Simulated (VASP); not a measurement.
Level of theory: PBEsol GGA, VASP's PBE PAW potentials (set 64) (plane waves; VASP 6.6.1).

VASP ran on this input.

File POSCAR:
```
Ti2AlN
1
    2.9632304596     0.0000000000     0.0000000000
   -1.4816152298     2.5662331659     0.0000000000
    0.0000000000     0.0000000000    13.5302468362
Ti Al N
4 2 2
Direct
  0.3333330000   0.6666670000   0.0852806407
  0.6666670000   0.3333330000   0.9147193593
  0.6666670000   0.3333330000   0.5852806407
  0.3333330000   0.6666670000   0.4147193593
  0.3333330000   0.6666670000   0.7500000000
  0.6666670000   0.3333330000   0.2500000000
  0.0000000000   0.0000000000   0.0000000000
  0.0000000000   0.0000000000   0.5000000000
```

### INCAR
```
! general
SYSTEM  = Ti2AlN
PREC    = Accurate
ENCUT   = 520
LREAL   = F
LASPH   = T

! electronic loop
EDIFF   = 1E-6
NELM    = 100
ALGO    = Normal
LMAXMIX = 4

! smearing
ISMEAR  = 1
SIGMA   = 0.1

! functional
GGA     = PS

! ions
IBRION  = 2
NSW     = 60
ISIF    = 3
EDIFFG  = -0.02

! output
LWAVE   = F
LCHARG  = F
```

KPOINTS:
```
Automatic mesh
0
Gamma
11 11 2
0 0 0
```

POTCAR, in this order: Ti_sv Al N (PBE.64 set). Program: vasp_std.

### Question
What will the output report for the number of irreducible k-points (NKPTS), number of bands (NBANDS), largest plane-wave count, number of space-group operations, FFT grid (NGX, NGY, NGZ)?

### Answer

```json
{
 "number of irreducible k-points (NKPTS)": "32",
 "number of bands (NBANDS)": "38",
 "largest_plane_wave_count": "2823",
 "number_of_space_group_operations": "24",
 "FFT grid (NGX, NGY, NGZ)": "24 × 24 × 108"
}
```

The structure comes from a computed database's Ti2AlN entry (P6_3/mmc); how it stands against other phases isn't given here. This run relaxes it. Symmetry was kept, so distortions that lower it aren't found. The start is the result of an earlier pass.
